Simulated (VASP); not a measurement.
VASP runs on GaFe3 (space group Fm-3m) share one base input (PBE GGA, plane waves, VASP's PBE PAW potentials (set 64)) and change the settings named in each case.

KPOINTS:
```
Automatic mesh
0
G
8 8 8
0 0 0
```

INCAR:
```
ALGO=Normal
EDIFF=1E-6
ENCUT=400
GGA=PE
ISIF=2
ISMEAR=1
ISPIN=2
LASPH=T
LCHARG=F
LMAXMIX=4
LORBIT=10
LREAL=F
LWAVE=F
NELM=100
PREC=Accurate
SIGMA=0.1
SYSTEM=GaFe3
```

**POSCAR**
```
GaFe3
1
    0.0000000000     2.8915950000     2.8915950000
    2.8915950000     0.0000000000     2.8915950000
    2.8915950000     2.8915950000     0.0000000000
Ga Fe
1 3
Direct
  0.0000000000   0.0000000000   0.0000000000
  0.5000000000   0.5000000000   0.5000000000
  0.7500000000   0.7500000000   0.7500000000
  0.2500000000   0.2500000000   0.2500000000
```

POTCAR, in this order: Ga_d Fe (PBE.64 set). Program: vasp_std. The INCAR's line for the spin-polarised start is left out here.

```tsv
change	E(σ→0) (eV/atom)	pressure (GPa)	moment (μB)	−TS (eV)
base run	-7.0046	-2.91	6.18	0.0008
LDAU = .TRUE., LDAUJ = 0 0, LDAUL = -1 2, LDAUTYPE = 2, LDAUU = 0 1.0	-6.3599	…	…	-0.0016
LDAU = .TRUE., LDAUJ = 0 0, LDAUL = -1 2, LDAUTYPE = 2, LDAUU = 0 2.0	-5.7676	6.24	7.77	-0.0067
LDAU = .TRUE., LDAUJ = 0 0, LDAUL = -1 2, LDAUTYPE = 2, LDAUU = 0 3.0	-5.2145	9.06	8.12	-0.0049
LDAU = .TRUE., LDAUJ = 0 0, LDAUL = -1 2, LDAUTYPE = 2, LDAUU = 0 4.0	-4.6926	12.79	8.54	0.0008
LDAU = .TRUE., LDAUJ = 0 0, LDAUL = -1 2, LDAUTYPE = 2, LDAUU = 0 5.0	-4.2057	15.96	8.99	0.0016
LDAU = .TRUE., LDAUJ = 0 0, LDAUL = -1 2, LDAUTYPE = 2, LDAUU = 0 6.0	-3.7480	16.85	9.03	0.0012
LDAU = .TRUE., LDAUJ = 0 0, LDAUL = -1 2, LDAUTYPE = 2, LDAUU = 0 8.0	-2.9017	18.19	9.09	0.0012
LDAU = .TRUE., LDAUJ = 0 0, LDAUL = -1 2, LDAUTYPE = 2, LDAUU = 0 5.0, LMAXMIX = 2	-4.2057	15.99	8.99	0.0016
```

Problem. Some entries are withheld; supply them.

Solution. 
- LDAU = .TRUE., LDAUJ = 0 0, LDAUL = -1 2, LDAUTYPE = 2, LDAUU = 0 1.0, pressure (GPa): 2.12
- LDAU = .TRUE., LDAUJ = 0 0, LDAUL = -1 2, LDAUTYPE = 2, LDAUU = 0 1.0, moment (μB): 7.15

Energies of different potentials or functionals have different zeros. Each run starts ferromagnetic, with the Fe moments parallel. Under Methfessel–Paxton smearing (ISMEAR=1), −TS is a numerical smearing term that can take either sign, not a physical entropy.

Left out are runs that ran out of time, are held back, or changed the cell or the kind of run, fixed moments of cells without a moment, rows past the twelfth, gaps on odd meshes, pressures of charged cells and columns that move by less than the noise.

The structure comes from a computed database's GaFe3 entry (Fm-3m); how it stands against other phases isn't given here. The cell was not relaxed at this level. The spin order is the one that the start imposed; others were not tried in this run.
